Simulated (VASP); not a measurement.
# BiBH2 in VASP: notebook, part 2 of 2

VASP 6.6.1.

### 3 Single point, PBE+D3(BJ)

Contents of INCAR:

```
SYSTEM = BiBH2
PREC = Accurate ; ENCUT = 520
EDIFF = 1E-6 ; ISMEAR = 0
SIGMA = 0.1 ; LREAL = .FALSE.
LASPH = .TRUE. ; NELM = 100
ALGO = Normal ; ISIF = 2
LWAVE = .FALSE. ; LCHARG = .FALSE.
LDIPOL = .TRUE. ; IDIPOL = 3
DIPOL = 0.5 0.5 0.495 ; GGA = PE
IVDW = 12 ; NBANDS = 18
```

Contents of KPOINTS:

```
Automatic mesh
0
G
  6 6 1
  0 0 0
```

Contents of POSCAR:

```
BiBH2
1.0
    3.8971091776      0.0000000000      0.0000000000
   -1.9485545888      3.3749955491      0.0000000000
    0.0000000000      0.0000000000     32.0000000000
B Bi H
1 1 2
Direct
    0.3333333333      0.6666666667      0.5098496914
    0.6666666667      0.3333333333      0.4893798049
    0.3333333333      0.6666666667      0.5475133975
    0.6666666667      0.3333333333      0.4332571063
```

Potentials or basis: VASP PAW PBE potentials, release 64 (B, Bi_d, H).

Run with:

```console
cat potpaw_PBE.64/B/POTCAR potpaw_PBE.64/Bi_d/POTCAR potpaw_PBE.64/H/POTCAR > POTCAR
mpirun -np 1 vasp_std > vasp.out
```

OUTCAR:

```text
SYSTEM = BiBH2
   PREC = Accurate
   ENCUT = 520
   EDIFF = 1E-6
   ISMEAR = 0
   LREAL = .FALSE.
   LASPH = .TRUE.
   NELM = 100
   ISIF = 2
   GGA = PE
   IVDW = 12
 IVDW          = 12

 ion  position               nearest neighbor table
   1  0.333  0.667  0.510-   3 1.21   2 2.34   2 2.34   2 2.34
   2  0.667  0.333  0.489-   4 1.80   1 2.34   1 2.34   1 2.34
   3  0.333  0.667  0.548-   1 1.21
   4  0.667  0.333  0.433-   2 1.80

  LATTYP: Found a hexagonal cell.
 ALAT       =     3.8971091776
 C/A-ratio  =     8.2112146572

  Lattice vectors:

 A1 = (   3.8971091776,   0.0000000000,   0.0000000000)
 A2 = (  -1.9485545888,   3.3749955491,   0.0000000000)
 A3 = (   0.0000000000,   0.0000000000,  32.0000000000)

Analysis of symmetry for initial positions (statically):
=====================================================================
 Subroutine PRICEL returns:
 Original cell was already a primitive cell.

 Routine SETGRP: Setting up the symmetry group for a
 hexagonal supercell.

 Subroutine GETGRP returns: Found  6 space group operations
 (whereof  6 operations were pure point group operations)
 out of a pool of 24 trial point group operations.

The static configuration has the point symmetry C_3v.

Analysis of symmetry for dynamics (positions and initial velocities):
=====================================================================
 Subroutine PRICEL returns:
 Original cell was already a primitive cell.

 Routine SETGRP: Setting up the symmetry group for a
 hexagonal supercell.

 Subroutine GETGRP returns: Found  6 space group operations
 (whereof  6 operations were pure point group operations)
 out of a pool of 24 trial point group operations.

The dynamic configuration has the point symmetry C_3v.

 Subroutine INISYM returns: Found  6 space group operations
 (whereof  6 operations are pure point group operations),
 and found     1 'primitive' translations

[... 106 lines left out ...]
   LHFCALC =     F    Hartree Fock is set to
   AEXX    =    0.0000 exact exchange contribution
   IVDW    =    12    specifies the selected vdW correction
   LEPSILON=     F    determine dielectric tensor
   LRPA    =     F    only Hartree local field effects (RPA)
 non-spin polarized calculation
 Gauss-broadening in eV      SIGMA  =   0.10
  energy-cutoff  :      520.00
  volume of cell :      420.89
 maximum number of plane-waves:     11376
 NGX is ok and might be reduce to    30
   NGX = 15   NGY = 15   NGZ =119

 dipolmoment           0.000000      0.000000      0.001839 electrons x Angstroem

 number of electron      20.0000012 magnetization

 dipolmoment           0.000000      0.000000     -0.005689 electrons x Angstroem

 Free energy of the ion-electron system (eV)
  ---------------------------------------------------
  ext. energy  EPLUGINS =         0.00000000
  ---------------------------------------------------
  free energy    TOTEN  =       -15.75467465 eV

  energy without entropy =      -15.75467465  energy(sigma->0) =      -15.75467465

 E-fermi :  -3.0124     XC(G=0):  -1.6047

 val. band max:       -3.5231658165   @ k =   0.0000   0.0000   0.0000
 cond. band min:      -2.1326428294   @ k =   0.0000   0.0000   0.0000
 fundamental gap:      1.3905229871
 Fermi energy:        -3.0123907096

 k-point     1 :       0.0000    0.0000    0.0000
  band No.  band energies     occupation
      1     -25.9536      2.00000
      2     -25.8626      2.00000
      3     -25.8626      2.00000
      4     -25.8074      2.00000
      5     -25.8074      2.00000
      6     -16.0545      2.00000
[... 124 lines left out ...]
      5     -25.7881      2.00000
      6     -14.1399      2.00000
[... 10 lines left out ...]
     17       4.6399      0.00000
     18       4.6572      0.00000

------------------------ aborting loop because EDIFF is reached ----------------------------------------

 vacuum level on the upper side and lower side of the slab       (xc-potential included)        -0.045         0.032

 Edisp (eV)   -0.36688

 E8    (eV) :    -0.1604

  FORCE on cell =-STRESS in cart. coord.  units (eV):
  Direction    XX          YY          ZZ          XY          YZ          ZX
  --------------------------------------------------------------------------------------
  -------------------------------------------------------------------------------------
  Total      -0.03483    -0.03483    -0.05501     0.00000     0.00000    -0.00000
  in kB      -0.13260    -0.13260    -0.20939     0.00000     0.00000    -0.00000
  external pressure =       -0.16 kB  Pullay stress =        0.00 kB

 VOLUME and BASIS-vectors are now :
 -----------------------------------------------------------------------------
  energy-cutoff  :      520.00
  volume of cell :      420.89
      direct lattice vectors                 reciprocal lattice vectors
     3.897109178  0.000000000  0.000000000     0.256600458  0.148148344  0.000000000
    -1.948554589  3.374995549  0.000000000     0.000000000  0.296296687  0.000000000
     0.000000000  0.000000000 32.000000000     0.000000000  0.000000000  0.031250000

 POSITION                                       TOTAL-FORCE (eV/Angst)
 -----------------------------------------------------------------------------------
     -0.00000      2.25000     16.31519         0.000000     -0.000000     -0.012028
      1.94855      1.12500     15.66015        -0.000000      0.000000     -0.006610
     -0.00000      2.25000     17.52043        -0.000000      0.000000      0.009470
      1.94855      1.12500     13.86423         0.000000     -0.000000      0.009168
 -----------------------------------------------------------------------------------
    total drift:                                0.000000      0.000000      0.000639

  FREE ENERGIE OF THE ION-ELECTRON SYSTEM (eV)
  ---------------------------------------------------
  free  energy   TOTEN  =       -16.1215520647 eV

  energy  without entropy=      -16.1215520647  energy(sigma->0) =      -16.12155206

 vacuum level on the upper side and lower side of the slab         1.111         1.190
```

OSZICAR:

```text
N       E                     dE             d eps       ncg     rms          rms(c)
DAV:   1     0.122411502720E+03    0.12241E+03   -0.79724E+03   316   0.751E+02
DAV:   2    -0.542597512556E+01   -0.12784E+03   -0.12533E+03   312   0.208E+02
DAV:   3    -0.171703240428E+02   -0.11744E+02   -0.11703E+02   358   0.721E+01
[... 15 lines left out ...]
DAV:  19    -0.157546594703E+02   -0.98958E-05   -0.29720E-07   280   0.331E-03    0.364E-04
DAV:  20    -0.157546718093E+02   -0.12339E-04   -0.60329E-07   230   0.181E-03    0.299E-04
DAV:  21    -0.157546728383E+02   -0.10289E-05   -0.13100E-08   262   0.594E-04    0.184E-04
DAV:  22    -0.157546743813E+02   -0.15431E-05   -0.42853E-08   216   0.658E-04    0.113E-04
DAV:  23    -0.157546746525E+02   -0.27120E-06   -0.43198E-09   252   0.259E-04
   1 F= -.16121552E+02 E0= -.16121552E+02  d E =-.146484E-13
```

stdout:

```text
POSCAR found type information on POSCAR B BiH
 POSCAR found :  3 types and       4 ions
 scaLAPACK will be used
 LDA part: xc-table for (Slater+PW92), standard interpolation
 POSCAR, INCAR and KPOINTS ok, starting setup
 FFT: planning ... GRIDC
 FFT: planning ... GRID_SOFT
 FFT: planning ... GRID
 WAVECAR not read
 entering main loop
```

It took 69 s on 1 thread of AMD EPYC 9R45 (Zen 5), shared host; peak memory 0.5 GiB.

What came out:

| Item | Value |
| --- | --- |
| Free energy | -16.1216 eV |
| Largest force | 0.012 eV/Å |
| Band gap on the k mesh | 1.39 eV, direct |
| Dispersion energy per atom | -0.092 eV |

Forces on the atoms (eV/Å):
```
B    0.000  0.000 -0.012
Bi   0.000  0.000 -0.007
H    0.000  0.000  0.009
H    0.000  0.000  0.009
```

Caveat: spin-orbit coupling is left out, which as a rule narrows the gap of such compounds by several tenths of an eV. Expect the measured gap to be larger: semilocal functionals such as PBE lack the derivative discontinuity.

### 4 Single point, PBE+D3(BJ)

This run uses another cell than the first one, of 99.44 Å³/atom, 0.945 times its volume.

Contents of INCAR:

```
SYSTEM = BiBH2
PREC = Accurate ; ENCUT = 520
EDIFF = 1E-7 ; ISMEAR = 0
SIGMA = 0.1 ; LREAL = .False.
LASPH = .True. ; NELM = 100
ALGO = Fast ; ISIF = 2
LWAVE = .False. ; LCHARG = .False.
LDIPOL = .True. ; IDIPOL = 3
DIPOL = 0.5 0.5 0.495 ; GGA = PE
IVDW = 12 ; NBANDS = 18
```

Contents of KPOINTS:

```
Automatic mesh
0
Gamma
  6 6 1
  0 0 0
```

Contents of POSCAR:

```
BiBH2
1.0
    3.7885600000      0.0000000000      0.0000000000
   -1.8942800000      3.2809892038      0.0000000000
    0.0000000000      0.0000000000     32.0000000000
B Bi H
1 1 2
Direct
    0.3333333333      0.6666666667      0.5120833333
    0.6666666667      0.3333333333      0.4879166667
    0.3333333333      0.6666666667      0.5480208333
    0.6666666667      0.3333333333      0.4319791667
```

Potentials or basis: VASP PAW PBE potentials, release 64 (B, Bi_d, H).

Run with:

```console
cat potpaw_PBE.64/B/POTCAR potpaw_PBE.64/Bi_d/POTCAR potpaw_PBE.64/H/POTCAR > POTCAR
mpirun -np 1 vasp_std > vasp.out
```

OUTCAR:

```text
SYSTEM = BiBH2
   PREC = Accurate
   ENCUT = 520
   EDIFF = 1E-7
   ISMEAR = 0
   LREAL = .False.
   LASPH = .True.
   NELM = 100
   ISIF = 2
   GGA = PE
   IVDW = 12
 IVDW          = 12

 ion  position               nearest neighbor table
   1  0.333  0.667  0.512-   3 1.15   2 2.32   2 2.32   2 2.32
   2  0.667  0.333  0.488-   4 1.79   1 2.32   1 2.32   1 2.32
   3  0.333  0.667  0.548-   1 1.15
   4  0.667  0.333  0.432-   2 1.79

  LATTYP: Found a hexagonal cell.
 ALAT       =     3.7885600000
 C/A-ratio  =     8.4464809849

  Lattice vectors:

 A1 = (   3.7885600000,   0.0000000000,   0.0000000000)
 A2 = (  -1.8942800000,   3.2809892038,   0.0000000000)
 A3 = (   0.0000000000,   0.0000000000,  32.0000000000)

Analysis of symmetry for initial positions (statically):
=====================================================================
 Subroutine PRICEL returns:
 Original cell was already a primitive cell.

 Routine SETGRP: Setting up the symmetry group for a
 hexagonal supercell.

 Subroutine GETGRP returns: Found  6 space group operations
 (whereof  6 operations were pure point group operations)
[... 162 lines left out ...]

 k-point     1 :       0.0000    0.0000    0.0000
  band No.  band energies     occupation
      1     -25.7794      2.00000
      2     -25.6771      2.00000
      3     -25.6771      2.00000
      4     -25.6136      2.00000
      5     -25.6136      2.00000
      6     -16.1134      2.00000
[... 124 lines left out ...]
      5     -25.5839      2.00000
      6     -13.9451      2.00000
[... 10 lines left out ...]
     17       4.9298      0.00000
     18       5.1767      0.00000

------------------------ aborting loop because EDIFF is reached ----------------------------------------

 vacuum level on the upper side and lower side of the slab       (xc-potential included)         0.090        -0.102

 Edisp (eV)   -0.38669

 E8    (eV) :    -0.1689

  FORCE on cell =-STRESS in cart. coord.  units (eV):
  Direction    XX          YY          ZZ          XY          YZ          ZX
  --------------------------------------------------------------------------------------
  -------------------------------------------------------------------------------------
  Total       1.31440     1.31440     0.98840     0.00000    -0.00000     0.00000
  in kB       5.29430     5.29430     3.98121     0.00000    -0.00000     0.00000
  external pressure =        4.86 kB  Pullay stress =        0.00 kB

 VOLUME and BASIS-vectors are now :
 -----------------------------------------------------------------------------
  energy-cutoff  :      520.00
  volume of cell :      397.77
      direct lattice vectors                 reciprocal lattice vectors
     3.788560000  0.000000000  0.000000000     0.263952531  0.152393065  0.000000000
    -1.894280000  3.280989204  0.000000000     0.000000000  0.304786129  0.000000000
     0.000000000  0.000000000 32.000000000     0.000000000  0.000000000  0.031250000

 POSITION                                       TOTAL-FORCE (eV/Angst)
 -----------------------------------------------------------------------------------
     -0.00000      2.18733     16.38667        -0.000000      0.000000     -1.902124
      1.89428      1.09366     15.61333        -0.000000     -0.000000      0.599429
     -0.00000      2.18733     17.53667         0.000000     -0.000000      1.304217
      1.89428      1.09366     13.82333         0.000000     -0.000000     -0.001522
 -----------------------------------------------------------------------------------
    total drift:                               -0.000000      0.000000     -0.000857

  FREE ENERGIE OF THE ION-ELECTRON SYSTEM (eV)
  ---------------------------------------------------
  free  energy   TOTEN  =       -16.0139444389 eV

  energy  without entropy=      -16.0139444389  energy(sigma->0) =      -16.01394444

 vacuum level on the upper side and lower side of the slab         1.298         1.102
```

stdout:

```text
POSCAR found type information on POSCAR B BiH
 POSCAR found :  3 types and       4 ions
 scaLAPACK will be used
 LDA part: xc-table for (Slater+PW92), standard interpolation
 POSCAR, INCAR and KPOINTS ok, starting setup
 FFT: planning ... GRIDC
 FFT: planning ... GRID_SOFT
 FFT: planning ... GRID
 WAVECAR not read
 entering main loop
```

It took 74 s on 1 thread of AMD EPYC 9R45 (Zen 5), shared host; peak memory 0.45 GiB.

What came out:

- Free energy: -16.0139 eV
- Largest force: 1.902 eV/Å
- Band gap on the k mesh: 1.80 eV, direct
- Dispersion energy per atom: -0.097 eV

Forces in eV/Å, atoms in the order of the input:
```
B    0.000  0.000 -1.902
Bi   0.000  0.000  0.599
H    0.000  0.000  1.304
H    0.000  0.000 -0.002
```

Caveat: spin-orbit coupling is left out, which as a rule narrows the gap of such compounds by several tenths of an eV.

### 5 Summary

```tsv
task	cell	k mesh	smearing	gap on the mesh (eV)	largest force (eV/Å)
relaxation of the atoms	atoms relaxed from: biaxial strain +0.070, atoms relaxed	9 × 9 × 1	gaussian 0.02 eV	0.54	0.01
single point	P3m1, 105.22 Å³/atom	6 × 6 × 1	gaussian 0.1 eV	1.39	0.01
single point	P3m1, 99.44 Å³/atom	6 × 6 × 1	gaussian 0.1 eV	1.80	1.90
```

Alike in all rows: level PBE+D3(BJ); potentials or basis VASP PAW PBE potentials, release 64 (B, Bi_d, H); no spin polarisation; cutoff (eV) 520.

Caveats: spin-orbit coupling is left out, which as a rule narrows the gap of such compounds by several tenths of an eV.

Total energies depend on the potentials used, so only differences within one code and one set of settings carry meaning.
